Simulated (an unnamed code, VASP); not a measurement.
**Ge21H10 (Ge wire along [110], 42 atoms a period, H-terminated) in two plane-wave programs**

Aim: how closely do two programs agree when they are given the same cell, functional and k mesh? The cell is taken from a series of runs on this material, whose earlier steps may have relaxed, scaled, displaced or heated it; both programs get it as it stands.

Main program and level: unnamed code; plane waves, with VASP 6.6.1 beside it; PBE.

## 1. Set-up

The cell holds 62 atoms: 42 Ge and 20 H. Cell: a = 24.441 Å, b = 25.639 Å, c = 4.111 Å, α = 90.0°, β = 90.0°, γ = 90.0°. Vacuum lies along a and b. The structure's axis is c.

## 2. The unnamed code: single point, PBE

The unnamed code runs on its PAW soft_1 files.

A single point takes one fixed geometry, so differences don't come from the geometry; what else differs is listed under the comparison.

Contents of input.yaml:

```yaml
crystal:
  lattice:
    - [24.441, 0.0, 0.0]
    - [0.0, 25.639, 0.0]
    - [0.0, 0.0, 4.1111321798]
  atoms:
    - { symbol: Ge, position: [0.17928269, 0.420903598, 0.0] }
    - { symbol: H, position: [0.201177817, 0.7070627, 0.0] }
    - { symbol: Ge, position: [0.237714023, 0.342753487, 0.0] }
    - { symbol: Ge, position: [0.236725483, 0.5, 0.0] }
    - { symbol: Ge, position: [0.411921374, 0.420760089, 0.0] }
    - { symbol: Ge, position: [0.412237732, 0.737506658, 0.0] }
    - { symbol: H, position: [0.434596242, 0.864879972, 0.0] }
    - { symbol: Ge, position: [0.470845268, 0.341550182, 0.0] }
    - { symbol: Ge, position: [0.471711675, 0.184519639, 0.0] }
    - { symbol: Ge, position: [0.470828439, 0.5, 0.0] }
    - { symbol: Ge, position: [0.646387448, 0.420719043, 0.0] }
    - { symbol: Ge, position: [0.64508704, 0.736118259, 0.0] }
    - { symbol: H, position: [0.681916891, 0.214211104, 0.0] }
    - { symbol: Ge, position: [0.70501508, 0.341686341, 0.0] }
    - { symbol: Ge, position: [0.705090547, 0.5, 0.0] }
    - { symbol: H, position: [0.858989968, 0.420954803, 0.202001912] }
    - { symbol: H, position: [0.858989968, 0.579045197, 0.202001912] }
    - { symbol: H, position: [0.141010032, 0.420954803, 0.297998088] }
    - { symbol: H, position: [0.141010032, 0.579045197, 0.297998088] }
    - { symbol: Ge, position: [0.29498492, 0.341686341, 0.5] }
    - { symbol: Ge, position: [0.29498492, 0.658313659, 0.5] }
    - { symbol: Ge, position: [0.294909453, 0.5, 0.5] }
    - { symbol: H, position: [0.318083109, 0.214211104, 0.5] }
    - { symbol: H, position: [0.318083109, 0.785788896, 0.5] }
    - { symbol: Ge, position: [0.35491296, 0.263881741, 0.5] }
    - { symbol: Ge, position: [0.353612552, 0.420719043, 0.5] }
    - { symbol: Ge, position: [0.353612552, 0.579280957, 0.5] }
    - { symbol: Ge, position: [0.35491296, 0.736118259, 0.5] }
    - { symbol: Ge, position: [0.529154732, 0.341550182, 0.5] }
    - { symbol: Ge, position: [0.528288325, 0.184519639, 0.5] }
    - { symbol: Ge, position: [0.529154732, 0.658449818, 0.5] }
    - { symbol: Ge, position: [0.529171561, 0.5, 0.5] }
    - { symbol: Ge, position: [0.528288325, 0.815480361, 0.5] }
    - { symbol: H, position: [0.565403758, 0.135120028, 0.5] }
    - { symbol: H, position: [0.565403758, 0.864879972, 0.5] }
    - { symbol: Ge, position: [0.587762268, 0.262493342, 0.5] }
    - { symbol: Ge, position: [0.588078626, 0.420760089, 0.5] }
    - { symbol: Ge, position: [0.588078626, 0.579239911, 0.5] }
    - { symbol: Ge, position: [0.587762268, 0.737506658, 0.5] }
    - { symbol: Ge, position: [0.762285977, 0.342753487, 0.5] }
    - { symbol: Ge, position: [0.762285977, 0.657246513, 0.5] }
    - { symbol: Ge, position: [0.763274517, 0.5, 0.5] }
    - { symbol: H, position: [0.798822183, 0.2929373, 0.5] }
    - { symbol: H, position: [0.798822183, 0.7070627, 0.5] }
    - { symbol: Ge, position: [0.82071731, 0.420903598, 0.5] }
    - { symbol: Ge, position: [0.82071731, 0.579096402, 0.5] }
    - { symbol: H, position: [0.141010032, 0.420954803, 0.702001912] }
    - { symbol: H, position: [0.141010032, 0.579045197, 0.702001912] }
    - { symbol: H, position: [0.858989968, 0.420954803, 0.797998088] }
    - { symbol: H, position: [0.858989968, 0.579045197, 0.797998088] }
    - { symbol: Ge, position: [0.17928269, 0.579096402, 0.0] }
    - { symbol: H, position: [0.201177817, 0.2929373, 0.0] }
    - { symbol: Ge, position: [0.237714023, 0.657246513, 0.0] }
    - { symbol: Ge, position: [0.412237732, 0.262493342, 0.0] }
    - { symbol: Ge, position: [0.411921374, 0.579239911, 0.0] }
    - { symbol: H, position: [0.434596242, 0.135120028, 0.0] }
    - { symbol: Ge, position: [0.470845268, 0.658449818, 0.0] }
    - { symbol: Ge, position: [0.471711675, 0.815480361, 0.0] }
    - { symbol: Ge, position: [0.64508704, 0.263881741, 0.0] }
    - { symbol: Ge, position: [0.646387448, 0.579280957, 0.0] }
    - { symbol: H, position: [0.681916891, 0.785788896, 0.0] }
    - { symbol: Ge, position: [0.70501508, 0.658313659, 0.0] }
kpoints:
  mp_grid: { grid: [1, 1, 20] }
  band_path: { path: ["Γ", Z], npoints: 90 }
scf:
  occupations: { method: fermi_dirac, width: 0.05 }
hamiltonian:
  xc: pbe
  pseudopotentials: { kind: paw, paw: { folder: soft_1 } }
output:
  dos: { e_range: [-5, 4] }
  write_potential: true
  write_density: true
  volumetric_format: npy
```

The run is started by

```bash
dft run input.yaml --threads 16 --pin off --max-ram 61440MiB --backend cuda --events-out ev --progress --plain --runs-dir out --max-vram 78GiB
```

Numbers of over 12 decimals in the logs are rounded to 6 here.

What it wrote:

```text
Engine: dft, aarch64-unknown-linux-gnu
Pseudopotentials: kind: paw
Pseudopotential: Ge, paw, valence charge 14, recommended cutoff 420 eV (normal), soft_1/Ge.paw
Pseudopotential: H, paw, valence charge 1, recommended cutoff 420 eV (normal), soft_1/H.paw
Functional definition: PBE
  parameter kappa = 0.804
  parameter beta = 0.066725
  exchange = pbe_x(kappa = kappa, mu = beta*pi^2/3)
  correlation = pbe_c(beta = beta)
[...]
Crystal: 62 atoms, lattice volume = 2576.211 Å³
Basis set: ecut = 420 eV, 50241 PW (Γ)
Bands: 366, of which v1, the nominal top of the filled ones, is band 304 counted from 1 (303 counted from 0)
Symmetry: 8 space group operations
Space group: Pmma (ITA 51), of the structure as read, at distance tolerance 1.4e-4 Å
k-points: 11 of 20
Non-local potential: Ge, projectors of the file, l = 0: 2, l = 1: 2, l = 2: 3, l = 3: 1
Non-local potential: H, projectors of the file, l = 0: 2, l = 1: 1
PAW form: soft (Blöchl's): semilocal exchange-correlation on the pseudo side does not see the compensation charge
PAW one-centre angular grid: Ge, 590 points (default); XC on 64 Gauss nodes
PAW one-centre angular grid: H, 110 points (default); XC on 64 Gauss nodes
Initial density: superposition of atomic densities (neutral atoms: chi_scale 0, normalization atom)
Initial wavefunctions: pseudopotential atomic-orbital guess
[...]
Functional: x = pbe(κ = 0.804, μ = 0.219515), c = pbe(β = 0.066725)
SCF iter   1: F=—  HF=-180707.221906 eV  |F-HF|=—  |Δ(HF+E_count)|=         —  Δρ=3.26e-2  dr2=2.31e1  ethr=3.10e-3  ⟨swp⟩=6.1  Hψ=14934  notcnv=0  defer=138
preconditioner: auto → Resta (q_TF=auto, 2.145 Å⁻¹)  ε∞=1.7  [insulator: Δε(μ)=0.854 eV  Ē_g=21.794 eV  σ=0.050 eV  W_gap=1.00  n_scr=462 (ndim 8)  ℏωp=18.0 eV  f_vac=0.521  D(μ)=0.00/eV (n_scr^D=0)  ε∞_Penn≈1.7  vacuum switching on, ρ_ref=3.4e-2 e/Å³]
SCF iter   2: F=—  HF=-180702.969214 eV  |F-HF|=—  |Δ(HF+E_count)|=    4.25e0  Δρ=1.50e-2  dr2=6.51e0  ethr=3.10e-3  ⟨swp⟩=2.6  Hψ=5343  notcnv=0  defer=558
SCF iter   3: F=—  HF=-180705.560714 eV  |F-HF|=—  |Δ(HF+E_count)|=    2.59e0  Δρ=8.15e-3  dr2=3.54e1  ethr=1.07e-3  ⟨swp⟩=3.5  Hψ=7135  notcnv=0  defer=544  recentre
SCF iter   4: F=—  HF=-180701.845489 eV  |F-HF|=—  |Δ(HF+E_count)|=    3.72e0  Δρ=2.31e-3  dr2=6.52e-1  ethr=1.07e-3  ⟨swp⟩=3.0  Hψ=5290  notcnv=0  defer=475
SCF iter   5: F=—  HF=-180701.790295 eV  |F-HF|=—  |Δ(HF+E_count)|=   5.52e-2  Δρ=1.34e-3  dr2=3.17e-2  ethr=1.07e-4  ⟨swp⟩=3.0  Hψ=4940  notcnv=0  defer=523
SCF iter   6: F=—  HF=-180701.799467 eV  |F-HF|=—  |Δ(HF+E_count)|=   9.17e-3  Δρ=4.05e-4  dr2=6.03e-3  ethr=5.22e-6  ⟨swp⟩=2.2  Hψ=4519  notcnv=0  defer=523
[...]
SCF iter  11: F=—  HF=-180701.800942 eV  |F-HF|=—  |Δ(HF+E_count)|=   5.49e-6  Δρ=4.70e-6  dr2=5.09e-7  ethr=9.73e-10  ⟨swp⟩=2.0  Hψ=4533  notcnv=0  defer=528
SCF iter  12: F=—  HF=-180701.800942 eV  |F-HF|=—  |Δ(HF+E_count)|=   3.43e-7  Δρ=1.48e-6  dr2=1.21e-7  ethr=1.64e-11  ⟨swp⟩=12.2  Hψ=16351  notcnv=0
SCF iter  13: F=-180701.800942 eV  HF=-180701.800942 eV  |F-HF|=1.11e-8  |Δ(HF+E_count)|=   8.35e-9  Δρ=6.03e-7  dr2=2.02e-8  ethr=1.64e-11  ⟨swp⟩=3.3  Hψ=8078  notcnv=0
SCF 1 converged in 13 iterations: F = -180701.800942 eV  dr2 = 2.02e-8
  greatest PAW one-centre occupation: 0.998 electrons in one spin orbital (limit 2), on the Ge atom at site 50 (counted from 0), in its partial waves of l = 2
NSCF: frozen V_eff on 91 k-points
[...]
SCF converged after 13 iterations
[...]
k-point 10: bands = ["-24.1693", "-24.1693", "-24.1692", "-24.1692", "-24.1649", "-24.1649", "-24.1640", "-24.1640", "-24.1625", "-24.1625", "-24.1614", "-24.1614", "-24.1596", "-24.1596", "-24.1594", "-24.1594", "-24.1562", "-24.1562", "-24.1558", "-24.1558", "-24.1534", "-24.1534", "-24.1531", "-24.1531", "-24.1519", "-24.1519", "-24.1517", "-24.1517", "-24.1262", "-24.1262", "-24.1219", "-24.1219", "-24.1202", " [...]
```

Elapsed: 20 s, on 1 × NVIDIA GB200 (shared by up to 2 runs) with 16 threads of Arm Neoverse V2, shared host; peak memory 4.8 GiB.

## 3. VASP: single point, PBE

The same cell, functional, mesh and smearing now go to VASP, with its own data sets.

Lines of VASP's logs that name or quote its potential files are left out.

Contents of INCAR:

```
SYSTEM = Ge21H10
PREC = Accurate
ENCUT = 410
EDIFF = 1E-06
NELM = 120
ISMEAR = -1
SIGMA = 0.05
LREAL = Auto
ALGO = Normal
GGA = PE
NBANDS = 352
LORBIT = 11
LWAVE = .FALSE.
LCHARG = .FALSE.
ISIF = 2
LASPH = .TRUE.
GGA_COMPAT = .FALSE.
EFERMI = MIDGAP
KPAR = 8
```

Contents of POSCAR:

```
Ge21H10
1.0
   24.4410000000      0.0000000000      0.0000000000
    0.0000000000     25.6390000000      0.0000000000
    0.0000000000      0.0000000000      4.1111321798
Ge H
42 20
Direct
    0.1792826900      0.4209035980      0.0000000000
    0.2377140230      0.3427534870      0.0000000000
    0.2367254830      0.5000000000      0.0000000000
    0.4119213740      0.4207600890      0.0000000000
    0.4122377320      0.7375066580      0.0000000000
    0.4708452680      0.3415501820      0.0000000000
    0.4717116750      0.1845196390      0.0000000000
    0.4708284390      0.5000000000      0.0000000000
    0.6463874480      0.4207190430      0.0000000000
    0.6450870400      0.7361182590      0.0000000000
    0.7050150800      0.3416863410      0.0000000000
    0.7050905470      0.5000000000      0.0000000000
    0.2949849200      0.3416863410      0.5000000000
    0.2949849200      0.6583136590      0.5000000000
    0.2949094530      0.5000000000      0.5000000000
    0.3549129600      0.2638817410      0.5000000000
    0.3536125520      0.4207190430      0.5000000000
    0.3536125520      0.5792809570      0.5000000000
    0.3549129600      0.7361182590      0.5000000000
    0.5291547320      0.3415501820      0.5000000000
    0.5282883250      0.1845196390      0.5000000000
    0.5291547320      0.6584498180      0.5000000000
    0.5291715610      0.5000000000      0.5000000000
    0.5282883250      0.8154803610      0.5000000000
    0.5877622680      0.2624933420      0.5000000000
    0.5880786260      0.4207600890      0.5000000000
    0.5880786260      0.5792399110      0.5000000000
    0.5877622680      0.7375066580      0.5000000000
    0.7622859770      0.3427534870      0.5000000000
    0.7622859770      0.6572465130      0.5000000000
    0.7632745170      0.5000000000      0.5000000000
    0.8207173100      0.4209035980      0.5000000000
    0.8207173100      0.5790964020      0.5000000000
    0.1792826900      0.5790964020      0.0000000000
    0.2377140230      0.6572465130      0.0000000000
    0.4122377320      0.2624933420      0.0000000000
    0.4119213740      0.5792399110      0.0000000000
    0.4708452680      0.6584498180      0.0000000000
    0.4717116750      0.8154803610      0.0000000000
    0.6450870400      0.2638817410      0.0000000000
    0.6463874480      0.5792809570      0.0000000000
    0.7050150800      0.6583136590      0.0000000000
    0.2011778170      0.7070627000      0.0000000000
    0.4345962420      0.8648799720      0.0000000000
    0.6819168910      0.2142111040      0.0000000000
    0.8589899680      0.4209548030      0.2020019120
    0.8589899680      0.5790451970      0.2020019120
    0.1410100320      0.4209548030      0.2979980880
    0.1410100320      0.5790451970      0.2979980880
    0.3180831090      0.2142111040      0.5000000000
    0.3180831090      0.7857888960      0.5000000000
    0.5654037580      0.1351200280      0.5000000000
    0.5654037580      0.8648799720      0.5000000000
    0.7988221830      0.2929373000      0.5000000000
    0.7988221830      0.7070627000      0.5000000000
    0.1410100320      0.4209548030      0.7020019120
    0.1410100320      0.5790451970      0.7020019120
    0.8589899680      0.4209548030      0.7979980880
    0.8589899680      0.5790451970      0.7979980880
    0.2011778170      0.2929373000      0.0000000000
    0.4345962420      0.1351200280      0.0000000000
    0.6819168910      0.7857888960      0.0000000000
```

Contents of KPOINTS:

```
Automatic mesh
0
Gamma
1 1 20
0 0 0
```

The projector-augmented-wave data sets are Ge_d and H (PBE family, release 64).

The run is started by

```bash
mpirun -np 8 vasp_std
```

What it wrote:

```text
[banner, memory and clock lines left out]
running    8 mpi-ranks, on    1 nodes
[...]
|                                                                             |
|           W    W    AA    RRRRR   N    N  II  N    N   GGGG   !!!           |
|           W    W   A  A   R    R  NN   N  II  NN   N  G    G  !!!           |
|           W    W  A    A  R    R  N N  N  II  N N  N  G       !!!           |
|           W WW W  AAAAAA  RRRRR   N  N N  II  N  N N  G  GGG   !            |
|           WW  WW  A    A  R   R   N   NN  II  N   NN  G    G                |
|           W    W  A    A  R    R  N    N  II  N    N   GGGG   !!!           |
|                                                                             |
|     For optimal performance we recommend to set                             |
|       NCORE = 2 up to number-of-cores-per-socket                            |
|     NCORE specifies how many cores store one orbital (NPAR=cpu/NCORE).      |
|     This setting can greatly improve the performance of VASP for DFT.       |
|     The default, NCORE=1 might be grossly inefficient on modern             |
|     multi-core architectures or massively parallel machines. Do your        |
|     Unfortunately you need to use the default for GW and RPA                |
|     calculations (for HF NCORE is supported but not extensively tested      |
|     yet).                                                                   |
|                                                                             |

 LDA part: xc-table for (Slater+PW92), standard interpolation
 POSCAR, INCAR and KPOINTS ok, starting setup
[...]
entering main loop
       N       E                     dE             d eps       ncg     rms          rms(c)
DAV:   1     0.770940969681E+04    0.77094E+04   -0.25666E+05  8488   0.282E+03
DAV:   2     0.143108251634E+04   -0.62783E+04   -0.61277E+04  9480   0.688E+02
DAV:   3    -0.877501371793E+02   -0.15188E+04   -0.14589E+04 10328   0.240E+02
DAV:   4    -0.251242035634E+03   -0.16349E+03   -0.16153E+03  9056   0.866E+01
[...]
DAV:  26    -0.252246567450E+03   -0.27968E-05   -0.22735E-07  5024   0.329E-03    0.218E-04
DAV:  27    -0.252246569188E+03   -0.17384E-05   -0.30824E-07  4992   0.385E-03    0.230E-04
DAV:  28    -0.252246570100E+03   -0.91117E-06   -0.10133E-07  4968   0.251E-03
   1 F= -.25224657E+03 E0= -.25224656E+03  d E =-.167991E-04
```

OUTCAR, selected parts (step 3):

```text
  Total       -3.7724234     -3.7930937     -3.5907397      0.0000000      0.0000000      0.0000000
  in kB       -2.3461162     -2.3589713     -2.2331249      0.0000000      0.0000000      0.0000000
  external PRESSURE =      -2.3127375 kB  Pullay stress =       0.0000000 kB

 POSITION                                       TOTAL-FORCE (eV/Angst)
 -----------------------------------------------------------------------------------
      4.38185     10.79155      0.00000        -0.032226      0.003669     -0.000000
      5.80997      8.78786      0.00000        -0.007669     -0.014078     -0.000000
      5.78581     12.81950      0.00000        -0.006772     -0.000000     -0.000000
     10.06777     10.78787      0.00000         0.002825      0.001008     -0.000000
     10.07550     18.90893      0.00000        -0.000974      0.001106     -0.000000
     11.50793      8.75701      0.00000        -0.001851     -0.001238     -0.000000
     11.52911      4.73090      0.00000        -0.010860     -0.013382     -0.000000
     11.50752     12.81950      0.00000        -0.001112     -0.000000     -0.000000
     15.79836     10.78682      0.00000         0.002505      0.000072     -0.000000
     15.76657     18.87334      0.00000         0.011840      0.016083     -0.000000
     17.23127      8.76050      0.00000        -0.001665     -0.004456     -0.000000
     17.23312     12.81950      0.00000        -0.000264     -0.000000     -0.000000
      7.20973      8.76050      2.05557         0.001665     -0.004456     -0.000000
      7.20973     16.87850      2.05557         0.001665      0.004456     -0.000000
[...]
-----------------------------------------------------------------------------------
    total drift:                                0.000000      0.000000      0.000000

  FREE ENERGIE OF THE ION-ELECTRON SYSTEM (eV)
  ---------------------------------------------------
  free  energy   TOTEN  =      -252.2465700997 eV

  energy  without entropy=     -252.2465533006  energy(sigma->0) =     -252.24656170

[... 2 further parts left out ...]
```

## 4. Comparison

Known differences besides the potentials themselves: the cutoff is 420 eV in the unnamed code and 410 eV in VASP (PREC = Accurate, projectors in real space). Total energies have different zeros and are not compared.

Both answers:

| quantity | unnamed code | VASP | difference |
| --- | --- | --- | --- |
| gap on the k mesh (eV) | 0.904 | 0.907 | -0.004 |

A gap on the mesh is an upper bound, since the band edges may lie between its points.

## 5. What came out

| Property | Result |
| --- | --- |
| difference in gap on the k mesh (single point, PBE) | -0.0038 eV |

The difference in gap on the k mesh is -0.0038 eV (single point, PBE), within the 0.08 eV picked in this series as the mark of a large difference. Such differences can come from data sets, numerical settings and the points named under the comparisons, not from the functional's error against experiment.

[Lines on the potential files, build, host, timing and source positions are cut from VASP's logs without a mark.]

[Logs are printed without paths, hosts, clocks, repeated set-up lines and the standing remarks that a program may print on its own settings, such as how far it seeks lower states.]

[Hosts, paths, dates, database ids (printed as entryN), source tags and the programs' standing remarks are cut or masked in the printed files.]

[VASP runs that did not converge can be left out without a line of their own.]
